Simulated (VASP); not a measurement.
# CdBiSe2I (P1) in VASP: single point with PBE

Aim: the single point of CdBiSe2I with PBE.

Program: VASP 6.6.1. These are calculated values, not measurements. Logs are shortened: lines on timing, memory, paths and dates and some standing lists are left out, and cuts for length are marked.

## 1. The cell of the first run

The typed cell holds 10 atoms: a = 4.090 Å, b = 6.972 Å, c = 9.928 Å, α = 88.97°, β = 89.61°, γ = 106.68°.

## 2. Single point, PBE

Contents of POSCAR:

```
CdBiSe2I
1.0
    0.0132280000      4.0895690000     -0.0137220000
    6.6723750000     -2.0232350000     -0.0114450000
    0.1804180000      0.0338560000     -9.9263190000
Bi Cd I Se
2 2 2 4
Direct
    0.2896930000      0.5510680000      0.2926480000
    0.7354820000      0.4484750000      0.7159100000
    0.0237310000      0.9790570000      0.5108420000
    0.9876200000      0.0170030000      0.0110150000
    0.3316000000      0.7174660000      0.9264040000
    0.6019790000      0.3173520000      0.0652280000
    0.9553280000      0.8239880000      0.2798900000
    0.0991360000      0.0856400000      0.7529890000
    0.4097920000      0.7083880000      0.5362560000
    0.5640090000      0.2256760000      0.4341810000
```

Contents of INCAR.step1:

```
SYSTEM = CdBiSe2I
ALGO = Normal
EDIFF = 1E-6
ENCUT = 400
GGA = PE
GGA_COMPAT = .FALSE.
ISIF = 2
ISMEAR = 1
LASPH = .TRUE.
LCHARG = .TRUE.
LORBIT = 11
LREAL = .FALSE.
LWAVE = .FALSE.
NBANDS = 57
NEDOS = 2001
NELM = 120
PREC = Accurate
SIGMA = 0.013
```

Contents of KPOINTS.step1:

```
Automatic mesh
0
Gamma
  5 3 2
  0.5 0.5 0.5
```

Contents of INCAR.step2:

```
SYSTEM = CdBiSe2I
ALGO = Normal
EDIFF = 1E-6
ENCUT = 400
GGA = PE
GGA_COMPAT = .FALSE.
ICHARG = 11
ISIF = 2
ISMEAR = -5
LASPH = .TRUE.
LCHARG = .FALSE.
LORBIT = 11
LREAL = .FALSE.
LWAVE = .FALSE.
NEDOS = 2001
NELM = 120
PREC = Accurate
SIGMA = 0.013
```

Contents of KPOINTS.step2:

```
k-points
0
G
  8 5 3
  0 0 0
```

Potentials or basis: VASP PAW PBE potentials, release 64 (Bi_d, Cd, I, Se).

On the command line:

```
$ cat potpaw_PBE.64/Bi_d/POTCAR potpaw_PBE.64/Cd/POTCAR potpaw_PBE.64/I/POTCAR potpaw_PBE.64/Se/POTCAR > POTCAR
$ cp INCAR.step1 INCAR
$ cp KPOINTS.step1 KPOINTS
$ mpirun -np 1 vasp_std > vasp.out
$ cp INCAR.step2 INCAR
$ cp KPOINTS.step2 KPOINTS
$ mpirun -np 1 vasp_std > vasp.out
```

OUTCAR:

```text
SYSTEM = CdBiSe2I
   EDIFF = 1E-6
   ENCUT = 400
   GGA = PE
   ICHARG = 11
   ISIF = 2
   ISMEAR = -5
   LASPH = .TRUE.
   LORBIT = 11
   LREAL = .FALSE.
   NELM = 120
   PREC = Accurate

 ion  position               nearest neighbor table
   1  0.290  0.551  0.293-   7 2.64   9 2.66   7 2.84  10 3.12   6 3.27   6 3.64
   2  0.735  0.448  0.716-   8 3.08   9 3.09  10 3.21   8 3.30   9 3.32   5 3.38   5 3.53   6 3.57

   3  0.024  0.979  0.511-  10 2.48   8 2.52   7 2.54   9 2.68   9 2.80  10 2.98
   4  0.988  0.017  0.011-   8 2.61   6 2.83   7 2.95   5 2.96   6 3.01   5 3.02
   5  0.332  0.717  0.926-   4 2.96   4 3.02   2 3.38   2 3.53   6 3.54
   6  0.602  0.317  0.065-   4 2.83   4 3.01   1 3.27   5 3.54   2 3.57   1 3.64
   7  0.955  0.824  0.280-   3 2.54   1 2.64   1 2.84   4 2.95
   8  0.099  0.086  0.753-   3 2.52   4 2.61   2 3.08   2 3.30
   9  0.410  0.708  0.536-   1 2.66   3 2.68   3 2.80   2 3.09   2 3.32
  10  0.564  0.226  0.434-   3 2.48   3 2.98   1 3.12   2 3.21

  LATTYP: Found a triclinic cell.
 ALAT       =     9.0978563885
 B/A-ratio  =     0.4495139558
 C/A-ratio  =     1.0912478480
 COS(alpha) =     0.0068236462
 COS(beta)  =     0.0199618622
 COS(gamma) =     0.6790208565

  Lattice vectors:

 A1 = (  -6.6988310000,  -6.1559030000,   0.0388890000)
 A2 = (  -0.0132280000,  -4.0895690000,   0.0137220000)
 A3 = (  -0.1804180000,  -0.0338560000,   9.9263190000)

Analysis of symmetry for initial positions (statically):
=====================================================================
 Subroutine PRICEL returns:
 Original cell was already a primitive cell.

 Routine SETGRP: Setting up the symmetry group for a
 triclinic supercell.

 Subroutine GETGRP returns: Found  1 space group operations
 (whereof  1 operations were pure point group operations)
 out of a pool of  2 trial point group operations.

The static configuration has the point symmetry C_1 .

Analysis of symmetry for dynamics (positions and initial velocities):
=====================================================================
 Subroutine PRICEL returns:
 Original cell was already a primitive cell.

 Routine SETGRP: Setting up the symmetry group for a
 triclinic supercell.

 Subroutine GETGRP returns: Found  1 space group operations
 (whereof  1 operations were pure point group operations)
 out of a pool of  2 trial point group operations.

The dynamic configuration has the point symmetry C_1 .

 Subroutine INISYM returns: Found  1 space group operations
 (whereof  1 operations are pure point group operations),
 and found     1 'primitive' translations

----------------------------------------------------------------------------------------

                                     Primitive cell

  volume of cell :     271.1099

  direct lattice vectors                    reciprocal lattice vectors
     0.013228000  4.089569000 -0.013722000     0.074079404  0.244292244  0.002179662
     6.672375000 -2.023235000 -0.011445000     0.149732247 -0.000475193  0.002719871
     0.180418000  0.033856000 -9.926319000    -0.000275047 -0.000337158 -0.100748428

  length of vectors
     4.089613414  6.972388328  9.928016205     0.255286524  0.149757702  0.100749368

  position of ions in fractional coordinates (direct lattice)
     0.289693000  0.551068000  0.292648000
     0.735482000  0.448475000  0.715910000
     0.023731000  0.979057000  0.510842000
     0.987620000  0.017003000  0.011015000
     0.331600000  0.717466000  0.926404000
     0.601979000  0.317352000  0.065228000
     0.955328000  0.823988000  0.279890000
     0.099136000  0.085640000  0.752989000
     0.409792000  0.708388000  0.536256000
     0.564009000  0.225676000  0.434181000

  ion indices of the primitive-cell ions
   primitive index   ion index
                 1           1
                 2           2
                 3           3
                 4           4
                 5           5
                 6           6
                 7           7
                 8           8
                 9           9
                10          10

----------------------------------------------------------------------------------------

 KPOINTS: k-points

Automatic generation of k-mesh.
 Grid dimensions read from file:
 generate k-points for:    8    5    3

 Generating k-lattice:

  Cartesian coordinates                     Fractional coordinates (reciprocal lattice)
     0.009259926  0.030536530  0.000272458     0.125000000  0.000000000 -0.000000000
     0.029946449 -0.000095039  0.000543974    -0.000000000  0.200000000  0.000000000
    -0.000091682 -0.000112386 -0.033582809    -0.000000000  0.000000000  0.333333333

  Length of vectors
     0.031910816  0.029951540  0.033583123

  Shift w.r.t. Gamma in fractional coordinates (k-lattice)
     0.000000000  0.000000000  0.000000000

 TETIRR: Found    358 inequivalent tetrahedra from      720

 Subroutine IBZKPT returns following result:
 ===========================================

 Found     61 irreducible k-points:

 Following reciprocal coordinates:
            Coordinates               Weight
  0.000000  0.000000  0.000000      1.000000
  0.125000 -0.000000  0.000000      2.000000
  0.250000 -0.000000  0.000000      2.000000
  0.375000 -0.000000  0.000000      2.000000
  0.500000 -0.000000  0.000000      1.000000
 -0.000000  0.200000  0.000000      2.000000
[... 16 lines left out ...]
  0.125000 -0.000000  0.333333      2.000000
  0.250000 -0.000000  0.333333      2.000000
 [... further k-points ...]
   k-points           NKPTS =     61   k-points in BZ     NKDIM =     61   number of bands    NBANDS=     55
   number of dos      NEDOS =   2001   number of ions     NIONS =     10
   total plane-waves  NPLWV =  94080
   dimension x,y,z NGX =    28 NGY =   48 NGZ =   70
   dimension x,y,z NGXF=    56 NGYF=   96 NGZF=  140
   ions per type =               2   2   2   4
   NGX,Y,Z   is equivalent  to a cutoff of  11.38, 11.44, 11.72 a.u.
   NGXF,Y,Z  is equivalent  to a cutoff of  22.76, 22.89, 23.44 a.u.
 SYSTEM =  CdBiSe2I
   PREC   = accura    normal or accurate (medium, high low for compatibility)
   ISTART =      0    job   : 0-new  1-cont  2-samecut
   ICHARG =     11    charge: 1-file 2-atom 10-const
   ISPIN  =      1    spin polarized calculation?
   LNONCOLLINEAR =      F non collinear calculations
   LSORBIT =      F    spin-orbit coupling
   LASPH  =      T    aspherical Exc in radial PAW
   ENCUT  =  400.0 eV  29.40 Ry    5.42 a.u.   6.67 11.37 16.19*2*pi/ulx,y,z
   NELM   =    120;   NELMIN=  2; NELMDL=  0     # of ELM steps
   EDIFF  = 0.1E-05   stopping-criterion for ELM
   LREAL  =      F    real-space projection
   EDIFFG = 0.1E-04   stopping-criterion for IOM
   NSW    =      0    number of steps for IOM
   IBRION =     -1    ionic relax: 0-MD 1-quasi-New 2-CG
   NFREE  =      0    steps in history (QN), initial steepest desc. (CG)
   ISIF   =      2    stress and relaxation
   ISYM   =      2    0-nonsym 1-usesym 2-fastsym
   POTIM  = 0.5000    time-step for ionic-motion
   TEBEG  =    0.0;   TEEND  =   0.0 temperature during run
   PSTRESS=    0.0 pullay stress
   NELECT =      92.0000    total number of electrons
   NUPDOWN=      -1.0000    fix difference up-down
   EMIN   =  10.00;   EMAX   =-10.00  energy-range for DOS
   EFERMI =   0.00;   METHOD = LEGACY
   ISMEAR =    -5;   SIGMA  =   0.01  broadening in eV -4-tet -1-fermi 0-gaus
   EFERMI_NEDOS =   21; number of points for ismear=-14 and -15
   IALGO  =     38    algorithm
   IMIX   =      4    mixing-type and parameters
     AMIX     =   0.40;   BMIX     =  1.00
     AMIX_MAG =   1.60;   BMIX_MAG =  1.00
  volume/ion in A,a.u.               =      27.11       182.95
  Fermi-wavevector in a.u.,A,eV,Ry     =   1.141885  2.157849 17.740648  1.303901
  Thomas-Fermi vector in A             =   2.278584
   LORBIT       =     11    0 simple, 1 ext, 2 COOP (PROOUT), +10 PAW based schemes
   GGA     = PE    functional components
   LHFCALC =     F    Hartree Fock is set to
   AEXX    =    0.0000 exact exchange contribution
   IVDW    =     0    specifies the selected vdW correction
   LEPSILON=     F    determine dielectric tensor
   LRPA    =     F    only Hartree local field effects (RPA)
 non-spin polarized calculation
 Fermi weights with tetrahedron method with Bloechl corrections
  energy-cutoff  :      400.00
  volume of cell :      271.11
 maximum number of plane-waves:      4946

 number of electron      91.9999989 magnetization

 Free energy of the ion-electron system (eV)
  ---------------------------------------------------
  ext. energy  EPLUGINS =         0.00000000
  ---------------------------------------------------
  free energy    TOTEN  =       -28.25078125 eV

  energy without entropy =      -28.25078125  energy(sigma->0) =      -28.25078125

 E-fermi :   4.6075     XC(G=0):  -9.7289

 val. band max:        4.5977983929   @ k =   0.1250   0.2000   0.0000
 cond. band min:       5.5853920978   @ k =   0.5000  -0.2000   0.3333
 fundamental gap:      0.9875937049
 Fermi energy:         4.6075050279

 k-point     1 :       0.0000    0.0000    0.0000
  band No.  band energies     occupation
      1     -18.6997      2.00000
      2     -18.6858      2.00000
      3     -18.6744      2.00000
      4     -18.6704      2.00000
      5     -18.6638      2.00000
      6     -18.4788      2.00000
[... 47 lines left out ...]
     54       8.8352      0.00000
[... 1333 lines left out ...]
     54       8.8502      0.00000
     55       9.9404      0.00000

 [... further k-points ...]

------------------------ aborting loop because EDIFF is reached ----------------------------------------

  FORCE on cell =-STRESS in cart. coord.  units (eV):
  Direction    XX          YY          ZZ          XY          YZ          ZX
  --------------------------------------------------------------------------------------
  -------------------------------------------------------------------------------------
  Total        9.2581335     11.1817268     11.4133256     -0.9868770      1.6513883     -1.6602422
  in kB       54.7127527     66.0806041     67.4492824     -5.8321429      9.7592027     -9.8115265
  external PRESSURE =      62.7475464 kB  Pullay stress =       0.0000000 kB

 VOLUME and BASIS-vectors are now :
 -----------------------------------------------------------------------------
  energy-cutoff  :      400.00
  volume of cell :      271.11
      direct lattice vectors                 reciprocal lattice vectors
     0.013228000  4.089569000 -0.013722000     0.074079404  0.244292244  0.002179662
     6.672375000 -2.023235000 -0.011445000     0.149732247 -0.000475193  0.002719871
     0.180418000  0.033856000 -9.926319000    -0.000275047 -0.000337158 -0.100748428

 POSITION                                       TOTAL-FORCE (eV/Angst)
 -----------------------------------------------------------------------------------
      3.73356      0.07969     -2.91520        -1.263808      0.719740     -0.146675
      3.13129      2.12467     -7.12158        -1.483669     -0.112249      1.256108
      6.62511     -1.86652     -5.08231         0.175287     -0.999356     -0.438915
      0.12850      4.00491     -0.12309        -0.266796     -0.414277     -0.680947
      4.95873     -0.06414     -9.20854        -0.274407      0.285310      0.014620
      2.13722      1.82197     -0.65937        -0.480071      0.795921      0.152256
      5.56109      2.24923     -2.80082         0.604478     -1.158295      2.342665
      0.70859      0.25765     -7.47675         2.173151     -0.228477     -0.451160
      4.82880      0.26079     -5.33678        -1.158009     -0.461443     -1.897510
      1.59159      1.86466     -4.32014         1.973842      1.573127     -0.150442
 -----------------------------------------------------------------------------------
    total drift:                               -0.000446     -0.002254      0.000869

  FREE ENERGIE OF THE ION-ELECTRON SYSTEM (eV)
  ---------------------------------------------------
  free  energy   TOTEN  =       -28.2507812487 eV

  energy  without entropy=      -28.2507812487  energy(sigma->0) =      -28.25078125

 total charge

# of ion       s       p       d       tot
------------------------------------------
    1        1.603   1.125   9.973  12.701
    2        1.606   0.974   9.933  12.513
    3        0.452   0.381   9.568  10.401
    4        0.422   0.271   9.567  10.259
    5        1.522   2.777   0.023   4.322
    6        1.522   2.780   0.027   4.329
    7        1.482   2.361   0.033   3.875
    8        1.476   2.314   0.024   3.813
    9        1.482   2.335   0.030   3.847
   10        1.474   2.324   0.020   3.819
--------------------------------------------------
tot         13.041  17.641  39.198  69.880
```

Run time: 5 min. Hardware: 1 thread of Intel Xeon 6975P-C (Granite Rapids), shared host; peak memory 0.66 GiB.

What came out:

```yaml
Valence_electrons_inside_the_program's_atomic_spheres: Bi 12.70, 12.51; Cd 10.40, 10.26; I 4.32, 4.33; Se 3.88, 3.81, 3.85, 3.82
```

Caveat: spin-orbit coupling is left out, which moves the levels of the heavy elements.
